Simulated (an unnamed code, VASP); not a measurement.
## SnO in two plane-wave programs

Wanted: the spread between two codes on one cell, functional and k mesh. The cell is generated by rule, not measured, and may not be a known phase. The cell is taken from a series of runs on this material, whose earlier steps may have relaxed or scaled it; both programs get it as it stands.

Program: the unnamed code. Level of theory: plane waves, with VASP 6.6.1 beside it; single point at PBE. Results are calculated unless marked as measured.

The structure was built from a prototype and need not be the compound's stable phase.

## (1) The starting structure

The structure is trigonal, space group P-3m1 (No. 164). Conventional cell: a = 4.173 Å, b = 4.173 Å, c = 5.235 Å, α = 90.00°, β = 90.00°, γ = 120.00°. Sn has 4 O at 1.97 to 2.47 Å nearest. O has 4 Sn at 1.97 to 2.47 Å nearest. Farther neighbours and most contacts between anions are not listed.

## (2) the unnamed code: single point, PBE

The unnamed code runs on its default PAW (the set named soft_2) files.

A single point gives forces, pressure and levels at one fixed geometry, so differences don't come from the geometry; what else differs is listed under the comparison.

input.yaml

```yaml
crystal:
  lattice:
    - [4.1730563351, 0.0, 0.0]
    - [-2.0865281675, 3.6139727976, 0.0]
    - [0.0, 0.0, 5.2350607344]
  atoms:
    - { symbol: Sn, position: [0.3333333333, 0.6666666667, 0.2400099603] }
    - { symbol: Sn, position: [0.6666666667, 0.3333333333, 0.7599900397] }
    - { symbol: O, position: [0.6666666667, 0.3333333333, 0.1353881492] }
    - { symbol: O, position: [0.3333333333, 0.6666666667, 0.8646118508] }
kpoints:
  mp_grid: { grid: [10, 10, 6] }
hamiltonian:
  xc: pbe
scf:
  occupations: { method: gaussian, width: 0.02 }
output:
  forces: true
  stress: true
  eigenvalues: true
```

The run is started by

```bash
$ dft run input.yaml --threads 4 --pin off --max-ram 7168MiB --backend cpu --events-out ev --progress --plain --runs-dir out
```

Numbers of over 12 decimals in the logs are rounded to 6 here.

What it wrote:

```text
Engine: dft, aarch64-unknown-linux-gnu
Pseudopotentials: kind: paw
Pseudopotential: Sn, paw, valence charge 14, recommended cutoff 420 eV (normal), Sn.paw
Pseudopotential: O, paw, valence charge 6, recommended cutoff 420 eV (normal), O.paw
Functional definition: PBE
  parameter kappa = 0.804
  parameter beta = 0.066725
  exchange = pbe_x(kappa = kappa, mu = beta*pi^2/3)
  correlation = pbe_c(beta = beta)
Crystal: 4 atoms, lattice volume = 78.952 Å³
Basis set: ecut = 420 eV, 1535 PW (Γ), exchange–correlation on 60×60×72 points (8 copies of the dense FFT grid, shifted against one another)
Bands: 24, of which v1, the nominal top of the filled ones, is band 20 counted from 1 (19 counted from 0)
Symmetry: 12 space group operations
Space group: P-3m1 (ITA 164), of the structure as read, at distance tolerance 4.3e-5 Å
k-points: 72 of 600
Non-local potential: Sn, projectors of the file, l = 0: 2, l = 1: 2, l = 2: 2, l = 3: 2
Non-local potential: O, projectors of the file, l = 0: 2, l = 1: 2, l = 2: 1
PAW form: soft (Blöchl's): semilocal exchange-correlation on the pseudo side does not see the compensation charge
PAW one-centre angular grid: Sn, 590 points (default); XC on 64 Gauss nodes
PAW one-centre angular grid: O, 110 points (default); XC on 64 Gauss nodes
Initial density: superposition of atomic densities (neutral atoms: chi_scale 0, normalization atom), corrected by the library's trained network
Initial wavefunctions: pseudopotential atomic-orbital guess
Functional: x = pbe(κ = 0.804, μ = 0.219515), c = pbe(β = 0.066725)
SCF iter   1: F=—  HF=-13182.075787 eV  |F-HF|=—  |Δ(HF+E_count)|=         —  Δρ=2.90e-3  dr2=5.08e-3  ethr=1.77e-3  ⟨swp⟩=6.4  Hψ=8055  notcnv=0
preconditioner: auto → Resta (q_TF=auto, 2.436 Å⁻¹)  ε∞=3.3  [insulator: Δε(μ)=0.818 eV  Ē_g=17.296 eV  σ=0.020 eV  W_gap=1.00  n_scr=22 (ndim 8)  ℏωp=26.4 eV  f_vac=0.080  D(μ)=0.00/eV (n_scr^D=0)  ε∞_Penn≈3.3]
SCF iter   2: F=—  HF=-13182.076111 eV  |F-HF|=—  |Δ(HF+E_count)|=   3.25e-4  Δρ=1.40e-3  dr2=1.30e-3  ethr=1.27e-5  ⟨swp⟩=2.0  Hψ=3322  notcnv=0
SCF iter   3: F=—  HF=-13182.076888 eV  |F-HF|=—  |Δ(HF+E_count)|=   7.77e-4  Δρ=6.75e-4  dr2=4.50e-4  ethr=3.25e-6  ⟨swp⟩=2.1  Hψ=2636  notcnv=0
SCF iter   4: F=—  HF=-13182.076981 eV  |F-HF|=—  |Δ(HF+E_count)|=   9.29e-5  Δρ=2.69e-4  dr2=6.63e-5  ethr=1.12e-6  ⟨swp⟩=2.0  Hψ=2295  notcnv=0
SCF iter   5: F=—  HF=-13182.076724 eV  |F-HF|=—  |Δ(HF+E_count)|=   2.58e-4  Δρ=6.99e-5  dr2=5.76e-6  ethr=1.66e-7  ⟨swp⟩=2.0  Hψ=2304  notcnv=0
SCF iter   6: F=—  HF=-13182.076734 eV  |F-HF|=—  |Δ(HF+E_count)|=   1.07e-5  Δρ=1.35e-5  dr2=1.34e-7  ethr=1.44e-8  ⟨swp⟩=2.0  Hψ=2392  notcnv=0
SCF iter   7: F=-13182.076735 eV  HF=-13182.076735 eV  |F-HF|=3.13e-9  |Δ(HF+E_count)|=   3.84e-7  Δρ=3.58e-6  dr2=7.62e-9  ethr=2.50e-10  ⟨swp⟩=6.7  Hψ=8062  notcnv=0
SCF 1 converged in 7 iterations: F = -13182.076735 eV  dr2 = 7.62e-9
  greatest PAW one-centre occupation: 0.993 electrons in one spin orbital (limit 2), on the Sn atom at site 1 (counted from 0), in its partial waves of l = 2
SCF converged after 7 iterations
Free energy (F): -13182.076735 eV
Harris-Foulkes:  -13182.076735 eV  (|F-HF|=3.13e-9)
Internal energy: -13182.076735 eV  (E = F + TS)
E sigma→0 (E₀):  -13182.076735 eV
Fermi energy:    8.124697 eV
--- Per-component energies (eV) ---
  E_band       = -235.376866
  E_kinetic    = 722.814137
  E_local      = -2909.126355  (includes V_loc(G=0)·N_el)
  E_nonlocal   = 31.615287
  E_hartree    = 1538.092240
  E_xc         = -913.825690
  E_vxc        = -381.206890  (∫ρ·V_xc dr)
  E_paw        = -8584.988640  (= ΣΔE_a)
  E_vpaw       = -775.661966  (= ΣTr[D̂ρ^β])
  E_aug_tail   = 0.004779  (compensation charges beyond the density's cutoff)
  E_ewald      = -3066.662493
  E_smearing   = -0.000000  (= −TS)
  E_closure    = -0.000000  (closes the sum)
  Σ components = -13182.076735   (vs F -13182.076735, Δ=0.00e0)
--- Forces (eV/Å), atoms counted from 1 ---
  atom   1  Sn     0.00000000     0.00000000     1.50650779
  atom   2  Sn    -0.00000000    -0.00000000    -1.50650779
  atom   3  O      0.00000000    -0.00000000     1.70728118
  atom   4  O     -0.00000000     0.00000000    -1.70728118
  max |Σ_I F_I| component: 2.22e-16 eV/Å
--- Stress (GPa, compression-positive) ---
       -2.336075      -0.000000       0.000000
       -0.000000      -2.336075       0.000000
        0.000000       0.000000      21.502758
  P = ⅓ Tr σ = 5.6102 GPa (56.102 kbar)
--- Band table (eV; the first three rows and the last of 72) ---
  k-point 0: bands = [... 16 lower, 3.6910, 5.3732, 5.3732, 7.7182, 11.8253, 11.8342, 11.8342, 12.8460]
  k-point 1: bands = [... 16 lower, 3.7194, 5.3657, 5.3657, 7.6637, 11.6408, 11.6408, 11.7910, 12.9097]
  k-point 2: bands = [... 16 lower, 4.4838, 5.3486, 5.3486, 7.2356, 11.3360, 11.3360, 12.0044, 12.9535]
  k-point 71: bands = [... 16 lower, 4.9816, 5.2196, 6.9002, 7.1525, 9.3581, 10.6160, 11.4715, 12.0357]
```

It took 1.9 s on 4 threads of Arm Neoverse V2, shared host.

The column dr2 measures how far the density is from self-consistency, as an energy; F and HF (Harris–Foulkes) agree once it is small.

The run ends at a pressure of 5.61 GPa, with forces up to 1.7 eV/Å.

## (3) VASP: single point, PBE

The same cell, functional, mesh and smearing now go to VASP, with its own data sets and cutoff.

Lines of VASP's logs that name or quote its potential files are left out.

INCAR

```
SYSTEM = SnO
PREC = Accurate
ENCUT = 600
EDIFF = 1E-06
NELM = 120
ISMEAR = 0
SIGMA = 0.02
LREAL = .FALSE.
ALGO = Normal
GGA = PE
NBANDS = 26
LORBIT = 11
LWAVE = .FALSE.
LCHARG = .FALSE.
ISIF = 2
LASPH = .TRUE.
GGA_COMPAT = .FALSE.
EFERMI = MIDGAP
KPAR = 2
```

POSCAR

```
SnO
1.0
    4.1730563351      0.0000000000      0.0000000000
   -2.0865281675      3.6139727976      0.0000000000
    0.0000000000      0.0000000000      5.2350607344
Sn O
2 2
Direct
    0.3333333333      0.6666666667      0.2400099603
    0.6666666666      0.3333333334      0.7599900397
    0.6666666666      0.3333333334      0.1353881492
    0.3333333333      0.6666666667      0.8646118508
```

KPOINTS

```
Automatic mesh
0
Gamma
10 10 6
0 0 0
```

Potentials, in the order of the species: Sn_d and O (PBE family, release 64).

The run is started by

```bash
$ mpirun -np 2 vasp_std
```

What it wrote:

```text
[banner, memory and clock lines left out]
running    2 mpi-ranks, on    1 nodes
 distrk:  each k-point on    1 cores,    2 groups
 distr:  one band on    1 cores,    1 groups

 POSCAR found type information on POSCAR SnO
 POSCAR found :  2 types and       4 ions
 LDA part: xc-table for (Slater+PW92), standard interpolation
 POSCAR, INCAR and KPOINTS ok, starting setup
 FFT: planning ... GRIDC
 FFT: planning ... GRID_SOFT
 FFT: planning ... GRID
 WAVECAR not read
 entering main loop
       N       E                     dE             d eps       ncg     rms          rms(c)
DAV:   1     0.445762127977E+03    0.44576E+03   -0.22295E+04  3838   0.245E+03
DAV:   2     0.459007877278E+02   -0.39986E+03   -0.38882E+03  3968   0.572E+02
DAV:   3    -0.224106176013E+02   -0.68311E+02   -0.66647E+02  4408   0.203E+02
DAV:   4    -0.258420129344E+02   -0.34314E+01   -0.34145E+01  4218   0.484E+01
DAV:   5    -0.259289417873E+02   -0.86929E-01   -0.86864E-01  4312   0.827E+00    0.124E+01
DAV:   6    -0.215220932786E+02    0.44068E+01   -0.22086E+01  5616   0.543E+01    0.542E+00
DAV:   7    -0.214484020759E+02    0.73691E-01   -0.26280E+00  4224   0.105E+01    0.267E+00
DAV:   8    -0.214062116055E+02    0.42190E-01   -0.46538E-01  5216   0.526E+00    0.841E-01
DAV:   9    -0.213900553160E+02    0.16156E-01   -0.10380E-01  5442   0.302E+00    0.256E-01
DAV:  10    -0.213933881011E+02   -0.33328E-02   -0.21207E-02  5156   0.129E+00    0.241E-01
DAV:  11    -0.213922174642E+02    0.11706E-02   -0.69859E-03  5504   0.771E-01    0.338E-02
DAV:  12    -0.213923615101E+02   -0.14405E-03   -0.10281E-03  3926   0.192E-01    0.603E-02
DAV:  13    -0.213923365703E+02    0.24940E-04   -0.19233E-04  5118   0.152E-01    0.118E-02
DAV:  14    -0.213923388638E+02   -0.22935E-05   -0.23051E-05  4890   0.414E-02    0.483E-03
DAV:  15    -0.213923383802E+02    0.48366E-06   -0.22960E-06  3446   0.141E-02
   1 F= -.21392338E+02 E0= -.21392338E+02  d E =0.000000E+00
```

Parts of OUTCAR (step 3):

```text
ion  position               nearest neighbor table
   1  0.333  0.667  0.240-   4 1.97   3 2.47   3 2.47   3 2.47   2 3.48   2 3.48   2 3.48   2 3.64
                             2 3.64   2 3.64
   2  0.667  0.333  0.760-   3 1.97   4 2.47   4 2.47   4 2.47   1 3.48   1 3.48   1 3.48   1 3.64
                             1 3.64   1 3.64
   3  0.667  0.333  0.135-   2 1.97   1 2.47   1 2.47   1 2.47
   4  0.333  0.667  0.865-   1 1.97   2 2.47   2 2.47   2 2.47

  LATTYP: Found a hexagonal cell.
 ALAT       =     4.1730563351
 C/A-ratio  =     1.2544907890

 Subroutine GETGRP returns: Found 12 space group operations
 (whereof 12 operations were pure point group operations)

The static configuration has the point symmetry D_3d.

 Found     72 irreducible k-points:

   k-points           NKPTS =     72   k-points in BZ     NKDIM =     72   number of bands    NBANDS=     26

   dimension x,y,z NGX =    36 NGY =   36 NGZ =   42
   dimension x,y,z NGXF=    72 NGYF=   72 NGZF=   84

   ENCUT  =  600.0 eV  44.10 Ry    6.64 a.u.   8.33  8.33 10.46*2*pi/ulx,y,z

   NELECT =      40.0000    total number of electrons

 k-points in reciprocal lattice and weights: Automatic mesh
   0.00000000  0.00000000  0.00000000       0.002
   0.10000000 -0.00000000  0.00000000       0.010
   0.20000000 -0.00000000  0.00000000       0.010
   0.30000000  0.00000000  0.00000000       0.010
   0.40000000  0.00000000  0.00000000       0.010
   0.50000000  0.00000000  0.00000000       0.005
   0.10000000  0.10000000  0.00000000       0.010
   0.20000000  0.10000000  0.00000000       0.020
   0.30000000  0.10000000  0.00000000       0.020
[...]
0.40000000  0.20000000  0.50000000       0.010
   0.30000000  0.30000000  0.50000000       0.010

 average (electrostatic) potential at core
       1-101.1144       2-101.1144       3 -69.6431       4 -69.6431

 E-fermi :   5.6253

 k-point     1 :       0.0000    0.0000    0.0000
  band No.  band energies     occupation
    ...
     16       1.1810      2.00000
     17       1.1810      2.00000
     18       2.8658      2.00000
     19       2.8658      2.00000
     20       5.2252      2.00000
     21       9.3108      0.00000
     22       9.3220      0.00000
     23       9.3220      0.00000
     24      10.3423      0.00000
     25      10.3423      0.00000
    ...

 k-point     2 :       0.1000   -0.0000    0.0000
  band No.  band energies     occupation
    ...
     16       1.0956      2.00000
     17       1.2595      2.00000
     18       2.8837      2.00000
     19       3.0409      2.00000
     20       5.1600      2.00000
     21       8.6991      0.00000
     22       9.4120      0.00000
     23       9.7027      0.00000
     24      10.0492      0.00000
     25      10.3447      0.00000
    ...

 k-point     3 :       0.2000   -0.0000    0.0000
  band No.  band energies     occupation
    ...
     16       0.8938      2.00000
     17       1.4205      2.00000
     18       2.9089      2.00000
     19       3.4015      2.00000
     20       4.9733      2.00000
     21       8.0581      0.00000
     22       9.2867      0.00000
     23       9.6250      0.00000
     24      10.2099      0.00000
     25      10.3853      0.00000
    ...

  Total       -1.2045052     -1.2045052     10.7928109     -0.0000000      0.0000000     -0.0000000
  in kB      -24.4432199    -24.4432199    219.0202634     -0.0000000      0.0000000     -0.0000000
  external PRESSURE =      56.7112745 kB  Pullay stress =       0.0000000 kB

  energy-cutoff  :      600.00
  volume of cell :       78.95
      direct lattice vectors                 reciprocal lattice vectors
     4.173056335  0.000000000  0.000000000     0.239632519  0.138351899  0.000000000
    -2.086528168  3.613972798  0.000000000     0.000000000  0.276703798  0.000000000
     0.000000000  0.000000000  5.235060734     0.000000000  0.000000000  0.191019751

 POSITION                                       TOTAL-FORCE (eV/Angst)
 -----------------------------------------------------------------------------------
     -0.00000      2.40932      1.25647         0.000000     -0.000000      1.594992
      2.08653      1.20466      3.97859        -0.000000      0.000000     -1.594992
      2.08653      1.20466      0.70877         0.000000     -0.000000      1.764944
     -0.00000      2.40932      4.52630        -0.000000      0.000000     -1.764944
 -----------------------------------------------------------------------------------
    total drift:                                0.000001     -0.000001     -0.000000

  FREE ENERGIE OF THE ION-ELECTRON SYSTEM (eV)
  ---------------------------------------------------
  free  energy   TOTEN  =       -21.3923383802 eV

  energy  without entropy=      -21.3923383802  energy(sigma->0) =      -21.39233838

 total charge
# of ion       s       p       d       tot
------------------------------------------
    1        1.333   0.762  10.067  12.162
    2        1.333   0.762  10.067  12.162
    3        1.578   3.411   0.000   4.989
    4        1.578   3.411   0.000   4.989
--------------------------------------------------
tot          5.822   8.347  20.133  34.302

[... 3 further parts left out ...]
```

The gap is read on the k-mesh alone, so it is an upper bound where the band edges lie off the mesh.

## (4) Differences

Known differences besides the PAW data sets themselves: the cutoff is 420 eV in the unnamed code and 600 eV in VASP. Total energies have different zeros and are not compared.

The two programs side by side:

| quantity | unnamed code | VASP | difference |
| --- | --- | --- | --- |
| pressure (GPa) | 5.61 | 5.67 | -0.06 |
| gap on the k mesh (eV) | 0.814 | 0.800 | +0.013 |

Forces (eV/Å; atoms numbered as in POSCAR):

| atom | unnamed code x, y, z | VASP x, y, z |
| --- | --- | --- |
| Sn1 | 0.000, 0.000, 1.507 | 0.000, 0.000, 1.595 |
| Sn2 | 0.000, 0.000, -1.507 | 0.000, 0.000, -1.595 |
| O3 | 0.000, 0.000, 1.707 | 0.000, 0.000, 1.765 |
| O4 | 0.000, 0.000, -1.707 | 0.000, 0.000, -1.765 |

The forces differ by 43 meV/Å r.m.s., which is 4.4 % of the r.m.s. force of 0.97 eV/Å (both taken over all components).

## (5) VASP: single point, PBE

A single point gives forces, pressure and levels at one fixed geometry, so differences don't come from the geometry; what else differs is listed under the comparison.

INCAR: that of step 3 with these lines changed.

```diff
@@ -10,3 +10,3 @@
 GGA = PE
-NBANDS = 26
+NBANDS = 49
 LORBIT = 11
```

POSCAR

```
SnO
1.0
   -4.1730563351      0.0000000000      0.0000000000
    0.0000000000      0.0000000000     -5.2350607344
    0.0000000000     -7.2279455952      0.0000000000
Sn O
4 4
Direct
    0.5000000000      0.7505306067      0.1666666667
    0.0000000000      0.7494693933      0.6666666667
    0.0000000000      0.2494693933      0.3333333333
    0.5000000000      0.2505306067      0.8333333333
    0.0000000000      0.7576407901      0.3333333333
    0.5000000000      0.7423592099      0.8333333333
    0.5000000000      0.2423592099      0.1666666667
    0.0000000000      0.2576407901      0.6666666667
```

KPOINTS

```
Automatic mesh
0
Gamma
6 6 4
0 0 0
```

The run is started by

```bash
$ mpirun -np 2 vasp_std
```

What it wrote:

```text
[banner, memory and clock lines left out]
running    2 mpi-ranks, on    1 nodes
[...]
LDA part: xc-table for (Slater+PW92), standard interpolation
 POSCAR, INCAR and KPOINTS ok, starting setup
[...]
entering main loop
       N       E                     dE             d eps       ncg     rms          rms(c)
DAV:   1     0.109965256462E+04    0.10997E+04   -0.41344E+04  5081   0.262E+03
DAV:   2     0.184409872089E+03   -0.91524E+03   -0.87988E+03  4736   0.745E+02
DAV:   3    -0.290538228096E+02   -0.21346E+03   -0.20068E+03  5490   0.258E+02
DAV:   4    -0.495229747544E+02   -0.20469E+02   -0.19971E+02  5566   0.805E+01
[...]
DAV:  14    -0.418933948319E+02   -0.83623E-07   -0.61647E-05  5845   0.466E-02    0.192E-02
DAV:  15    -0.418933896163E+02    0.52156E-05   -0.17962E-05  5481   0.221E-02    0.407E-03
DAV:  16    -0.418933894163E+02    0.19998E-06   -0.10606E-06  3523   0.710E-03
   1 F= -.41893389E+02 E0= -.41893389E+02  d E =-.145430E-70
```

Hardware: 2 MPI ranks of Intel Xeon 6975P-C (Granite Rapids), shared host.

OUTCAR, selected parts (step 5):

```text
  Total       -0.0279742     -0.0382254     -0.0508622      0.0000000     -0.0000000     -0.0000000
  in kB       -0.2838426     -0.3878570     -0.5160773      0.0000000     -0.0000000     -0.0000000
  external PRESSURE =      -0.3959256 kB  Pullay stress =       0.0000000 kB

 POSITION                                       TOTAL-FORCE (eV/Angst)
 -----------------------------------------------------------------------------------
     -2.08653     -1.20466     -3.92907         0.000000     -0.004975     -0.088342
      0.00000     -4.81863     -3.92352        -0.000000     -0.004975      0.088342
      0.00000     -2.40932     -1.30599        -0.000000      0.004975      0.088342
     -2.08653     -6.02329     -1.31154         0.000000      0.004975     -0.088342
      0.00000     -2.40932     -3.96630         0.000000     -0.001492     -0.174677
     -2.08653     -6.02329     -3.88630        -0.000000     -0.001492      0.174677
     -2.08653     -1.20466     -1.26877        -0.000000      0.001492      0.174677
      0.00000     -4.81863     -1.34877         0.000000      0.001492     -0.174677
 -----------------------------------------------------------------------------------
    total drift:                               -0.000000     -0.000000      0.000000

  FREE ENERGIE OF THE ION-ELECTRON SYSTEM (eV)
  ---------------------------------------------------
  free  energy   TOTEN  =       -41.8933894163 eV

  energy  without entropy=      -41.8933894163  energy(sigma->0) =      -41.89338942

[... 3 further parts left out ...]
[key lines of the parts left out:]
E-fermi :   6.4502
```

The run ends at a pressure of -0.04 GPa, with forces up to 0.17 eV/Å.

## (6) the unnamed code: single point, PBE

The same cell, functional, mesh and smearing now go to the unnamed code, which takes its cutoff from its data sets.

The cell is taken from a series of runs on this material, whose earlier steps may have relaxed or scaled it; both programs get it as it stands.

input.yaml

```yaml
crystal:
  lattice:
    - [-4.1730563351, 0.0, 0.0]
    - [0.0, 0.0, -5.2350607344]
    - [0.0, -7.2279455952, 0.0]
  atoms:
    - { symbol: Sn, position: [0.5, 0.7505306067, 0.1666666667] }
    - { symbol: Sn, position: [0.0, 0.7494693933, 0.6666666667] }
    - { symbol: Sn, position: [0.0, 0.2494693933, 0.3333333333] }
    - { symbol: Sn, position: [0.5, 0.2505306067, 0.8333333333] }
    - { symbol: O, position: [0.0, 0.7576407901, 0.3333333333] }
    - { symbol: O, position: [0.5, 0.7423592099, 0.8333333333] }
    - { symbol: O, position: [0.5, 0.2423592099, 0.1666666667] }
    - { symbol: O, position: [0.0, 0.2576407901, 0.6666666667] }
kpoints:
  mp_grid: { grid: [6, 6, 4] }
hamiltonian:
  xc: pbe
scf:
  occupations: { method: gaussian, width: 0.02 }
output:
  forces: true
  stress: true
  eigenvalues: true
```

The run is started by

```bash
$ dft run input.yaml --threads 4 --pin off --max-ram 7168MiB --backend cpu --events-out ev --progress --plain --runs-dir out
```

What it wrote:

```text
[...]
Crystal: 8 atoms, lattice volume = 157.903 Å³
Basis set: ecut = 420 eV, 3077 PW (Γ), exchange–correlation on 60×72×100 points (8 copies of the dense FFT grid, shifted against one another)
Bands: 48, of which v1, the nominal top of the filled ones, is band 40 counted from 1 (39 counted from 0)
Symmetry: 8 space group operations
[...]
k-points: 48 of 144
[...]
k-point 0: bands = [... 36 lower, 5.1081, 5.3569, 6.9593, 6.9826, 9.7933, 11.8268, 11.9196, 11.9223, ... 3 higher]
  k-point 1: bands = [... 36 lower, 5.3379, 5.4936, 6.6684, 6.8978, 9.9494, 11.2694, 11.8285, 11.8700, ... 3 higher]
  k-point 2: bands = [... 36 lower, 6.0403, 6.0403, 6.3999, 6.3999, 10.4214, 10.4214, 11.8545, 11.8545, ... 3 higher]
  k-point 47: bands = [... 36 lower, 7.7017, 7.7017, 7.7017, 7.7017, 9.5572, 9.5572, 9.5572, 9.5572, ... 3 higher]
[key lines of the parts left out:]
SCF converged after 8 iterations
Free energy (F): -26363.183120 eV
Fermi energy:    8.963460 eV
P = ⅓ Tr σ = 0.0002 GPa (0.002 kbar)
```

Wall time 5.7 s (4 threads of Arm Neoverse V2, shared host).

The run ends at a pressure of 0.00 GPa, with forces up to 0.18 eV/Å.

(Continued in part 2 of 2.)

[Lines on the potential files, build, host, timing and source positions are cut from VASP's logs without a mark.]

[Logs are printed without paths, hosts, clocks, repeated set-up lines and the standing remarks that a program may print on its own settings, such as how far it seeks lower states.]

[Hosts, paths, dates, database ids (printed as entryN), source tags and the programs' standing remarks are cut or masked in the printed files.]
